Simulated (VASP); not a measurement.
Level of theory: PBE GGA with spin-orbit coupling, VASP's PBE PAW potentials (set 64) (plane waves; VASP).

The input files of a VASP run:

INCAR:
```
ALGO  =  Normal
EDIFF  =  1E-6
ENCUT  =  300
GGA  =  PE
GGA_COMPAT  =  F
ISIF  =  2
ISMEAR  =  -1
LASPH  =  T
LCHARG  =  F
LMAXMIX  =  4
LNONCOLLINEAR  =  T
LORBIT  =  11
LREAL  =  F
LSORBIT  =  T
LWAVE  =  F
MAGMOM  =  0.0 0.0 0.0 0.0 0.0 0.0 0.0 0.0 0.0
NELM  =  100
PREC  =  Accurate
SIGMA  =  0.1
SYSTEM  =  ZrS2
```

File KPOINTS:
```
kpoints
0
Gamma
 6 6 1
0 0 0
```

File POSCAR:
```
ZrS2
1
    3.5728920000     0.0000000000     0.0000000000
   -1.7864460000     3.0942150000     0.0000000000
    0.0000000000     0.0000000000    12.9100000000
Zr S
1 2
Direct
  0.0000000000   0.0000000000   0.5000000000
  0.3333330000   0.6666670000   0.6127030000
  0.6666670000   0.3333330000   0.3872970000
```

POTCAR, in this order: Zr_sv S (PBE.64 set). Program: vasp_ncl.

The cell holds a wide vacuum, so values per volume refer to the whole cell.

Problem. What does the run give for the energy per atom (σ→0), largest force, band gap (on the k-mesh)?

Solution. 
```
Property                           Value
------------------------  --------------
energy per atom (σ→0)     -7.129 eV/atom
band gap (on the k-mesh)         0.91 eV
largest force                 0.572 eV/Å
```

OSZICAR:
```
...
DAV:  15    -0.213877701935E+02   -0.16300E-03   -0.27196E-05   488   0.205E-02    0.357E-02
DAV:  16    -0.213878018586E+02   -0.31665E-04   -0.42647E-06   568   0.100E-02    0.121E-02
DAV:  17    -0.213878894959E+02   -0.87637E-04   -0.32181E-06   472   0.911E-03    0.687E-03
DAV:  18    -0.213878974817E+02   -0.79858E-05   -0.23420E-07   392   0.326E-03    0.465E-03
DAV:  19    -0.213879012911E+02   -0.38095E-05   -0.15665E-07   376   0.220E-03    0.180E-03
DAV:  20    -0.213879027237E+02   -0.14326E-05   -0.66565E-08   376   0.144E-03    0.407E-04
DAV:  21    -0.213879029111E+02   -0.18741E-06   -0.15266E-08   368   0.672E-04
   1 F= -.21387903E+02 E0= -.21387096E+02  d E =-.161479E-02  mag=    -0.0000     0.0000    -0.0000
```

The cell is a single 1T sheet with vacuum, built from a generated structure and not relaxed: the large force shows that it is off equilibrium, so the gap is that of this geometry, not of relaxed ZrS2.
